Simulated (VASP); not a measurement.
The input files of a VASP run:

KPOINTS:
```
K-points
0
gamma
  2 2 2
```

**INCAR**
```
SYSTEM = HfB2
PREC = Accurate
ENCUT = 520
EDIFF = 1E-6
NELM = 100
ALGO = Normal
LREAL = .FALSE.
LASPH = .TRUE.
ISMEAR = 1
SIGMA = 0.1
GGA = PE
LMAXMIX = 6
LWAVE = .FALSE.
LCHARG = .FALSE.
ISIF = 2
HFSCREEN = 0.2
AEXX = 0.25
LHFCALC = .TRUE.
PRECFOCK = Fast
ISYM = 3
```

**POSCAR**
```
HfB2
1
    1.5700000000    -2.7193200000     0.0000000000
    1.5700000000     2.7193200000     0.0000000000
    0.0000000000     0.0000000000     3.4800000000
Hf B
1 2
Direct
  0.0000000000   0.0000000000   0.0000000000
  0.3333330000   0.6666670000   0.5000000000
  0.6666670000   0.3333330000   0.5000000000
```

POTCAR, in this order: Hf_pv B (PBE.64 set). Program: vasp_std.

Question: Write an equivalent input for Quantum ESPRESSO's pw.x.

Answer: One equivalent input (not run):
```
&CONTROL
  calculation = 'scf'
  pseudo_dir = './pseudo'
  outdir = './out'
  tprnfor = .true.
  tstress = .false.
/
&SYSTEM
  ibrav = 0
  nat = 3
  ntyp = 2
  ecutwfc = 76
  occupations = 'smearing'
  smearing = 'methfessel-paxton'
  degauss = 0.00735
  input_dft = 'hse'
  nqx1 = 2
  nqx2 = 2
  nqx3 = 2
  screening_parameter = 0.1058
/
&ELECTRONS
  conv_thr = 7.3e-08
  electron_maxstep = 100
/
ATOMIC_SPECIES
  Hf 178.490 Hf.upf
  B 10.810 B.upf
CELL_PARAMETERS angstrom
     1.5700000   -2.7193200    0.0000000
     1.5700000    2.7193200    0.0000000
     0.0000000    0.0000000    3.4800000
ATOMIC_POSITIONS crystal
  Hf   0.0000000  0.0000000  0.0000000
  B    0.3333330  0.6666670  0.5000000
  B    0.6666670  0.3333330  0.5000000
K_POINTS automatic
  2 2 2 0 0 0
```
Limits of the translation: the potentials are each code's own (VASP's PAW set, PseudoDojo norm-conserving files in pw.x), so ENCUT and ecutwfc are chosen apart and not converted; conv_thr bounds pw.x's estimated SCF error, while EDIFF bounds the energy change between steps.

The compound is HfB2 in the AlB2 type structure. The cell was not relaxed at this level. The k-mesh is coarse (spacing up to 1.16 per Å, 2π included), so the numbers may not be converged in it.
